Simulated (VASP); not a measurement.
These are HSE06 screened hybrid, VASP's PBE PAW potentials (set 64) (plane waves; VASP) values and carry that method's errors.

VASP ran on this input.

### POSCAR
```
Ga32P31
1
   11.0671092084     0.0000000000     0.0000000000
    0.0000000000    11.0671092084     0.0000000000
    0.0000000000     0.0000000000    11.0671092084
Ga P
32 31
Direct
  0.4986582936   0.9991494284   0.0024206119
  0.7531467437   0.2476919887   0.9967897611
  0.7497125724   0.0007561524   0.2517731234
  0.0007157746   0.0002049346   0.9993713207
  0.2495608596   0.2511112982   0.0015662338
  0.4991580752   0.5034253388   0.9965953303
  0.7500802631   0.7515396015   0.0021559652
  0.2520902566   0.0015966537   0.2506543287
  0.5122811463   0.2624795035   0.2458509044
  0.7336916060   0.4818381826   0.2484807340
  0.5001182684   0.0025605045   0.4972167190
  0.7452304907   0.2552750612   0.5061872772
  0.7503971113   0.9984589261   0.7484593653
  0.9994861704   0.5011986412   0.0027782489
  0.2500245379   0.7499917643   0.0015757970
  0.0002511815   0.2498512794   0.2511293536
  0.2515301846   0.5010695069   0.2523234084
  0.4999258605   0.7473366610   0.2520837854
  0.9984845825   0.0006833697   0.5010308752
  0.2527488909   0.2501425254   0.4997605464
  0.5137615374   0.4850135167   0.4985137632
  0.7494395106   0.7459810715   0.4977470656
  0.2498043931   0.0004991310   0.7507522328
  0.4978019377   0.2497866286   0.7537978126
  0.7499894501   0.5022814476   0.7528665393
  0.9966871060   0.7476193733   0.2512501526
  0.9978406813   0.5005428247   0.4965276112
  0.2521383017   0.7484670263   0.4991869199
  0.0022282683   0.2502975919   0.7490993176
  0.2492322589   0.5018154391   0.7475857572
  0.4993807573   0.7517294856   0.7472327558
  0.9991384241   0.7498282337   0.7492926340
  0.6285893789   0.1249642090   0.1235538031
  0.8755443134   0.3709744676   0.1237547564
  0.8705519152   0.1298695901   0.3779067984
  0.1250282551   0.1249756074   0.1259766659
  0.3755795604   0.3794789062   0.1236139459
  0.6230055772   0.6247025653   0.1244154622
  0.8753589784   0.8766824971   0.1266963312
  0.3824435051   0.1332663017   0.3707277588
  0.8658304369   0.6160791997   0.3698826036
  0.6220208463   0.1257359920   0.6267962955
  0.8751350038   0.3783233230   0.6266972835
  0.8769000120   0.1234363422   0.8712569882
  0.1252591207   0.6249854275   0.1275578980
  0.3756445080   0.8735974998   0.1278734930
  0.1256922482   0.3747119958   0.3755618581
  0.3815677744   0.6184586700   0.3788988140
  0.6247119238   0.8742730680   0.3753464185
  0.1261055316   0.1251358407   0.6236306868
  0.3754373871   0.3731666692   0.6269694926
  0.6261817364   0.6241672535   0.6259336249
  0.8737608547   0.8727176695   0.6226222745
  0.3736152004   0.1243918458   0.8783599228
  0.6255550125   0.3748960215   0.8757180306
  0.8751748567   0.6264482084   0.8778344678
  0.1245967277   0.8750185649   0.3751023719
  0.1233659452   0.6252593502   0.6222705693
  0.3749536002   0.8775808935   0.6227149869
  0.1250755452   0.3772045090   0.8753823394
  0.3735157486   0.6275774907   0.8716371399
  0.6243202173   0.8755265233   0.8749612881
  0.1249717823   0.8742154055   0.8751543785
```

### INCAR
```
SYSTEM = Ga32P31
PREC = Normal; ENCUT = 400; LREAL = Auto
LASPH = .True.; ISYM = 0
EDIFF = 1E-5; NELM = 50; NELMIN = 4
ALGO = Normal; LMAXMIX = 4
ISMEAR = 0; SIGMA = 0.05
GGA = PE; LHFCALC = .True.; AEXX = 0.25
HFSCREEN = 0.2; PRECFOCK = Fast
ISPIN = 2; MAGMOM = 63*0.0159; NUPDOWN = 1
ISIF = 0
LWAVE = .False.; LCHARG = .False.; LORBIT = 10
```

### KPOINTS
```
Automatic mesh
0
Gamma
1 1 1
0 0 0
```

POTCAR, in this order: Ga P (PBE.64 set). Program: vasp_gam. Read from the step before: WAVECAR.

Output of the run:

OSZICAR:
```
       N       E                     dE             d eps       ncg     rms          rms(c)
DAV:   1    -0.332270513549E+03   -0.33227E+03   -0.16978E+01   632   0.108E+01    0.106E+01
DAV:   2    -0.332398855891E+03   -0.12834E+00   -0.55624E-01   684   0.126E+00    0.700E+00
DAV:   3    -0.332367401271E+03    0.31455E-01   -0.33640E-02   708   0.318E-01    0.406E+00
DAV:   4    -0.332353335864E+03    0.14065E-01   -0.10160E-02   728   0.175E-01    0.227E+00
DAV:   5    -0.332348489349E+03    0.48465E-02   -0.29140E-03   728   0.922E-02    0.126E+00
DAV:   6    -0.332346753124E+03    0.17362E-02   -0.69542E-04   684   0.497E-02    0.693E-01
DAV:   7    -0.332346137528E+03    0.61560E-03   -0.23474E-04   692   0.307E-02    0.375E-01
DAV:   8    -0.332345931986E+03    0.20554E-03   -0.87782E-05   684   0.188E-02    0.199E-01
DAV:   9    -0.332345866435E+03    0.65550E-04   -0.28330E-05   508   0.111E-02    0.108E-01
DAV:  10    -0.332345847134E+03    0.19302E-04   -0.12854E-05   400   0.776E-03    0.553E-02
DAV:  11    -0.332345842598E+03    0.45358E-05   -0.49212E-06   372   0.459E-03
   1 F= -.33234584E+03 E0= -.33234584E+03  d E =-.856093E-12  mag=     1.0000
```

**OUTCAR**
```
------------------------ aborting loop because EDIFF is reached ----------------------------------------
  volume of cell :     1355.51
      direct lattice vectors                 reciprocal lattice vectors
    11.067109208  0.000000000  0.000000000     0.090357832  0.000000000  0.000000000
     0.000000000 11.067109208  0.000000000     0.000000000  0.090357832  0.000000000
     0.000000000  0.000000000 11.067109208     0.000000000  0.000000000  0.090357832
  FREE ENERGIE OF THE ION-ELECTRON SYSTEM (eV)
  ---------------------------------------------------
  free  energy   TOTEN  =      -332.3458425979 eV

  energy  without entropy=     -332.3458425979  energy(sigma->0) =     -332.34584260

  exchange ACFDT corr.  =         0.00000000  see jH, gK, PRB 81, 115126

 total charge

# of ion       s       p       d       tot
------------------------------------------
    1        1.082   1.265   0.166   2.514
    2        1.078   1.292   0.171   2.541
    3        1.076   1.279   0.169   2.525
    4        1.077   1.273   0.168   2.517
    5        1.082   1.264   0.166   2.513
    6        1.077   1.286   0.170   2.534
    7        1.082   1.263   0.166   2.511
    8        1.084   1.237   0.161   2.481
    9        1.116   1.041   0.119   2.276
   10        1.131   1.016   0.113   2.260
   11        1.076   1.277   0.169   2.522
   12        1.116   1.070   0.124   2.310
   13        1.083   1.265   0.166   2.514
   14        1.082   1.268   0.167   2.517
   15        1.076   1.268   0.167   2.511
   16        1.076   1.280   0.170   2.526
   17        1.076   1.282   0.170   2.528
   18        1.077   1.287   0.171   2.535
   19        1.085   1.248   0.163   2.496
   20        1.076   1.278   0.169   2.523
   21        1.144   1.020   0.112   2.276
   22        1.076   1.281   0.170   2.527
   23        1.077   1.270   0.167   2.513
   24        1.078   1.289   0.171   2.538
   25        1.078   1.289   0.171   2.538
   26        1.083   1.236   0.161   2.480
   27        1.076   1.277   0.169   2.522
   28        1.083   1.242   0.162   2.487
   29        1.083   1.264   0.166   2.512
   30        1.082   1.269   0.168   2.518
   31        1.082   1.267   0.167   2.516
   32        1.076   1.268   0.167   2.511
   33        1.012   1.523   0.000   2.535
   34        1.012   1.525   0.000   2.537
   35        1.014   1.508   0.000   2.522
   36        1.008   1.532   0.000   2.540
   37        1.013   1.521   0.000   2.534
   38        1.013   1.521   0.000   2.534
   39        1.008   1.531   0.000   2.540
   40        1.015   1.502   0.000   2.516
   41        1.016   1.500   0.000   2.515
   42        1.012   1.523   0.000   2.535
   43        1.012   1.522   0.000   2.534
   44        1.008   1.536   0.000   2.543
   45        1.008   1.532   0.000   2.540
   46        1.008   1.533   0.000   2.541
   47        1.006   1.534   0.000   2.540
   48        1.016   1.504   0.000   2.520
   49        1.006   1.534   0.000   2.541
   50        1.008   1.532   0.000   2.540
   51        1.012   1.524   0.000   2.536
   52        1.013   1.522   0.000   2.535
   53        1.008   1.532   0.000   2.540
   54        1.008   1.535   0.000   2.543
   55        1.006   1.534   0.000   2.540
   56        1.008   1.534   0.000   2.542
   57        1.021   1.501   0.000   2.522
   58        1.008   1.531   0.000   2.539
   59        1.008   1.530   0.000   2.539
   60        1.020   1.514   0.000   2.533
   61        1.008   1.534   0.000   2.542
   62        1.019   1.514   0.000   2.534
   63        1.007   1.532   0.000   2.539
--------------------------------------------------
tot         66.066  86.961   5.155 158.182

 magnetization (x)

# of ion       s       p       d       tot
------------------------------------------
    1       -0.001   0.004   0.001   0.005
    2       -0.001  -0.001   0.000  -0.002
    3       -0.000  -0.001   0.001  -0.000
    4       -0.000   0.000   0.000   0.000
    5       -0.001   0.003   0.001   0.003
    6       -0.000  -0.001   0.000  -0.001
    7       -0.000   0.005   0.001   0.006
    8        0.002  -0.001  -0.000   0.001
    9        0.026   0.032   0.003   0.061
   10        0.055   0.054   0.003   0.112
   11       -0.000  -0.000   0.000  -0.000
   12        0.014   0.023   0.002   0.039
   13       -0.001   0.002   0.001   0.002
   14       -0.001   0.005   0.002   0.007
   15       -0.000   0.000   0.000   0.000
   16       -0.000  -0.001   0.001  -0.000
   17       -0.000  -0.000   0.001  -0.000
   18       -0.001  -0.001   0.001  -0.000
   19        0.003  -0.001  -0.000   0.002
   20       -0.001  -0.001   0.001  -0.001
   21        0.083   0.081   0.001   0.165
   22       -0.001  -0.001   0.001  -0.001
...
```
(Selected blocks of OUTCAR.)

This is a single-point run: the atoms were held fixed and not relaxed under HSE06. The supercell is sampled at Γ alone, which is coarse: total energies, pressure and levels can be off, energies of defects by several tenths of an eV.

The cell is a supercell with a defect, built from GaP (zinc blende): vac_P. The cell's shape comes from a PBE relaxation.
